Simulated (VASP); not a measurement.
Given:

```
CELL_PARAMETERS angstrom
      5.07323     0.00000     0.00000
      0.00000     5.07323     0.00000
      0.00000     0.00000     3.44783
ATOMIC_POSITIONS crystal
  Pb 0.00000 0.00000 0.00000
  Pb 0.50000 0.50000 0.50000
  O  0.30799 0.30799 0.00000
  O  0.80799 0.19201 0.50000
  O  0.19201 0.80799 0.50000
  O  0.69201 0.69201 0.00000
```

Level of theory: PW91 GGA, VASP's PBE PAW potentials (set 64) (plane waves; VASP). Settings: 520 eV cut-off, 5×5×7 Γ-centred mesh, tetrahedra with Blöchl corrections, potentials Pb_d O.

The cores are frozen, which limits the accuracy of field gradients.

**Question.** Give the principal components of the electric field gradient (V/Å², labelled so that |Vzz| ≥ |Vxx| ≥ |Vyy|) and the asymmetry η = |Vxx − Vyy|/|Vzz| at each nucleus.

**Answer.** 
```json
[
 {"atom": "Pb1", "Vxx": "107.0", "Vyy": "14.7", "Vzz": "-121.6", "η": "0.76"},
 {"atom": "Pb2", "Vxx": "107.0", "Vyy": "14.7", "Vzz": "-121.6", "η": "0.76"},
 {"atom": "O3", "Vxx": "78.6", "Vyy": "56.6", "Vzz": "-135.2", "η": "0.16"},
 {"atom": "O4", "Vxx": "78.6", "Vyy": "56.6", "Vzz": "-135.2", "η": "0.16"},
 {"atom": "O5", "Vxx": "78.6", "Vyy": "56.6", "Vzz": "-135.2", "η": "0.16"},
 {"atom": "O6", "Vxx": "78.6", "Vyy": "56.6", "Vzz": "-135.2", "η": "0.16"}
]
```

The compound is PbO2 in the rutile structure. It was relaxed first, which changed the volume by +6 %.
